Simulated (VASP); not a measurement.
Level of theory: HSE06 screened hybrid, VASP's PBE PAW potentials (set 64) (plane waves; VASP).

VASP ran on this input.

**POSCAR**
```
Ga36CN35
1
    4.8683178927    -8.4321738171     0.0000000000
    4.8683178927     8.4321738171     0.0000000000
    0.0000000000     0.0000000000    10.5562839806
Ga N C
36 35 1
Direct
  0.2232615987   0.1113754215   0.2507147626
  0.1110163798   0.2221413599   0.0007228399
  0.2219352174   0.1108372874   0.7502862823
  0.1114973931   0.2224017673   0.4994078787
  0.2235100238   0.4449674980   0.2506948150
  0.1111049388   0.5554558699   0.0006386933
  0.2218974608   0.4442368513   0.7503638087
  0.1110324445   0.5554045745   0.5000927440
  0.2222112977   0.7776276916   0.2503662826
  0.1111083995   0.8889238028   0.0006435726
  0.2221937545   0.7777067607   0.7501568515
  0.1109010638   0.8887507799   0.5000586683
  0.5546506382   0.1112693961   0.2506576603
  0.4444753672   0.2222665794   0.9994147142
  0.5551180436   0.1104828839   0.7503682357
  0.4454620757   0.2245997425   0.4999784606
  0.5555915024   0.4440801044   0.2533028489
  0.4445281432   0.5552303015   0.9993814610
  0.5555688968   0.4441920793   0.7479019279
  0.4454950456   0.5536994438   0.5000419067
  0.5545211921   0.7759415158   0.2506982364
  0.4445349203   0.8887741875   0.0006017707
  0.5551904373   0.7773769729   0.7502945692
  0.4442270108   0.8885647214   0.5000492654
  0.8885219038   0.1108993048   0.2508250272
  0.7777801138   0.2221943729   0.0006253699
  0.8885045961   0.1110357049   0.7496312879
  0.7769401201   0.2228059101   0.4995177340
  0.8885871069   0.4452510528   0.2507045876
  0.7776574476   0.5555010363   0.9994651230
  0.8890896043   0.4446957106   0.7503325232
  0.7748774970   0.5541590986   0.5000029627
  0.8883649210   0.7763895449   0.2506932487
  0.7777611947   0.8889199241   0.0006854389
  0.8890682159   0.7779367049   0.7502973617
  0.7770658935   0.8878905856   0.4994923437
  0.2203650885   0.1088631017   0.4387034452
  0.1109283204   0.2219902168   0.1890081780
  0.2214769749   0.1108297666   0.9384821695
  0.1107110817   0.2219742252   0.6881547737
  0.2204620781   0.4447255743   0.4386836180
  0.1112022586   0.5553446604   0.1885873622
  0.2214537503   0.4438753146   0.9385377735
  0.1111604288   0.5555895743   0.6887168392
  0.2219724369   0.7776089588   0.4385193778
  0.1110208970   0.8887505393   0.1886003837
  0.2222256454   0.7777585317   0.9385603680
  0.1111220426   0.8887612431   0.6886871809
  0.5546280994   0.1086580103   0.4386677471
  0.4437689747   0.2209002865   0.1858195907
  0.5559321939   0.1106652104   0.9385205844
  0.4431664268   0.2197841479   0.6905788940
  0.4439229795   0.5555326284   0.1857647205
  0.5556332941   0.4442996846   0.9369451162
  0.4431447289   0.5560937062   0.6906216824
  0.5546734982   0.7788254952   0.4387161739
  0.4444913610   0.8886018976   0.1885721239
  0.5559223797   0.7782564163   0.9384642933
  0.4441891126   0.8884655196   0.6887113905
  0.8883757914   0.1110099375   0.4389416581
  0.7775735874   0.2222959598   0.1889517503
  0.8887481935   0.1110501781   0.9384092383
  0.7774817659   0.2223200478   0.6882842369
  0.8908829258   0.4450520928   0.4386967578
  0.7788536143   0.5559754799   0.1858099265
  0.8892242097   0.4440697285   0.9385073477
  0.7798946774   0.5567321830   0.6905457770
  0.8908010691   0.7792900974   0.4387011785
  0.7775502660   0.8885294692   0.1889894536
  0.8891984004   0.7785566879   0.9384874975
  0.7775067209   0.8887330356   0.6882180000
  0.5554228658   0.4440878485   0.4397261258
```

File KPOINTS:
```
Automatic mesh
0
Gamma
1 1 1
0 0 0
```

INCAR:
```
# general
SYSTEM   = Ga36CN35
PREC     = Normal
ENCUT    = 400
LREAL    = Auto
LASPH    = T
ISYM     = 0
NELECT   = 290.0

# electronic loop
EDIFF    = 1E-5
NELM     = 50
NELMIN   = 4
ALGO     = Normal
LMAXMIX  = 4

# smearing
ISMEAR   = 0
SIGMA    = 0.05

# functional
GGA      = PE
LHFCALC  = T
AEXX     = 0.25
HFSCREEN = 0.2
PRECFOCK = Fast

# ions
ISIF     = 0

# output
LWAVE    = F
LCHARG   = F
```

POTCAR, in this order: Ga N C (PBE.64 set). Program: vasp_gam. Read from the step before: WAVECAR.

Output of the run:

OUTCAR:
```
 ion  position               nearest neighbor table
   1  0.223  0.111  0.251-  50 1.98  37 1.98  46 1.99  38 1.99  13 3.23   4 3.23  16 3.23  12 3.23
                            17 3.24  10 3.24   2 3.24  14 3.24   9 3.24   5 3.25  25 3.26  33 3.26
   2  0.111  0.222  0.001-  43 1.98  39 1.98  62 1.99  38 1.99  25 3.24   7 3.24   5 3.24   3 3.24
                             1 3.24  34 3.24  26 3.24  10 3.24   6 3.24  18 3.25  14 3.25  27 3.25
   3  0.222  0.111  0.750-  52 1.97  48 1.98  40 1.99  39 1.99  14 3.23  12 3.24  10 3.24   2 3.24
                            35 3.24   4 3.24  11 3.24  16 3.25  15 3.25   7 3.25  19 3.25  27 3.25
   4  0.111  0.222  0.499-  41 1.98  37 1.98  60 1.99  40 1.99   5 3.23  25 3.23   1 3.23  20 3.24
                            16 3.24  27 3.24   7 3.24   3 3.24   8 3.24  12 3.25  36 3.26  28 3.26
   5  0.224  0.445  0.251-  53 1.98  41 1.98  42 1.99  38 1.99  21 3.22   4 3.23  20 3.23   8 3.23
                            17 3.24   2 3.24   6 3.24  18 3.24   9 3.25   1 3.25  25 3.26  29 3.26
   6  0.111  0.555  0.001-  66 1.98  43 1.98  42 1.98  47 1.99   9 3.23   7 3.24  31 3.24  29 3.24
                             5 3.24  11 3.24   2 3.24  26 3.25  22 3.25  10 3.25  30 3.25  18 3.25
   7  0.222  0.444  0.750-  55 1.97  44 1.98  40 1.99  43 1.99  18 3.23   6 3.24   8 3.24   2 3.24
                            31 3.24   4 3.24  23 3.24  27 3.25  11 3.25  20 3.25   3 3.25  19 3.25
   8  0.111  0.555  0.500-  41 1.97  64 1.97  45 1.98  44 1.99  29 3.23   9 3.23   5 3.23  31 3.24
                            11 3.24   7 3.24  24 3.24   4 3.24  28 3.25  12 3.25  20 3.26  32 3.27
   9  0.222  0.778  0.250-  42 1.98  57 1.98  46 1.98  45 1.99  24 3.23   6 3.23   8 3.23  12 3.24
                            22 3.24  10 3.24  29 3.24  13 3.24  21 3.24   1 3.24  33 3.24   5 3.25
  10  0.111  0.889  0.001-  39 1.98  70 1.98  46 1.98  47 1.99   9 3.24   3 3.24   1 3.24  35 3.24
                            33 3.24  11 3.24   2 3.24  34 3.25  14 3.25  30 3.25   6 3.25  22 3.25
  11  0.222  0.778  0.750-  59 1.98  44 1.98  48 1.98  47 1.99  24 3.24   8 3.24  12 3.24  15 3.24
                             6 3.24  22 3.24  10 3.24  31 3.24  23 3.24  35 3.24   3 3.24   7 3.25
  12  0.111  0.889  0.500-  68 1.97  37 1.97  45 1.98  48 1.99  33 3.23   1 3.23   9 3.24  35 3.24
                             3 3.24  11 3.24   4 3.25  36 3.25   8 3.25  24 3.25  16 3.26  32 3.26
...
```

**OSZICAR**
```
       N       E                     dE             d eps       ncg     rms          rms(c)
DAV:   1    -0.512541318868E+03   -0.51254E+03   -0.22512E+01   366   0.124E+01    0.950E+00
DAV:   2    -0.512698027969E+03   -0.15671E+00   -0.70107E-01   426   0.141E+00    0.653E+00
DAV:   3    -0.512650396018E+03    0.47632E-01   -0.17065E-02   423   0.341E-01    0.379E+00
DAV:   4    -0.512630185122E+03    0.20211E-01   -0.14385E-02   417   0.216E-01    0.214E+00
DAV:   5    -0.512624189179E+03    0.59959E-02   -0.39811E-03   417   0.114E-01    0.119E+00
DAV:   6    -0.512622022684E+03    0.21665E-02   -0.86099E-04   417   0.668E-02    0.659E-01
DAV:   7    -0.512621287697E+03    0.73499E-03   -0.33538E-04   417   0.449E-02    0.365E-01
DAV:   8    -0.512621050118E+03    0.23758E-03   -0.10162E-04   408   0.247E-02    0.202E-01
DAV:   9    -0.512620975419E+03    0.74699E-04   -0.34678E-05   306   0.137E-02    0.112E-01
DAV:  10    -0.512620954704E+03    0.20715E-04   -0.13752E-05   210   0.876E-03    0.609E-02
DAV:  11    -0.512620950558E+03    0.41458E-05   -0.56946E-06   243   0.457E-03
   1 F= -.51262095E+03 E0= -.51262095E+03  d E =-.106795E-14
```

OUTCAR:
```
------------------------ aborting loop because EDIFF is reached ----------------------------------------
  volume of cell :      866.68
      direct lattice vectors                 reciprocal lattice vectors
     4.868317893 -8.432173817  0.000000000     0.102704879 -0.059296690  0.000000000
     4.868317893  8.432173817  0.000000000     0.102704879  0.059296690  0.000000000
     0.000000000  0.000000000 10.556283981     0.000000000  0.000000000  0.094730305
  FREE ENERGIE OF THE ION-ELECTRON SYSTEM (eV)
  ---------------------------------------------------
  free  energy   TOTEN  =      -512.6209505582 eV

  energy  without entropy=     -512.6209505582  energy(sigma->0) =     -512.62095056

  exchange ACFDT corr.  =         0.00000000  see jH, gK, PRB 81, 115126
```
(Selected blocks of OUTCAR.)

The cell is charged, with a uniform compensating background. The supercell is sampled at Γ alone, which is coarse: total energies, pressure and levels can be off, energies of defects by several tenths of an eV.

The cell is a supercell with a defect, built from GaN (wurtzite): C_N (carbon on a nitrogen site), charge -3. The acceptor level takes up only one of the three added electrons. The other two fill the lowest conduction-band state, so this is not a bound charge state of the defect. The cell's shape comes from a PBE relaxation. The run is not spin-polarised, so no state with unpaired spins was tried.
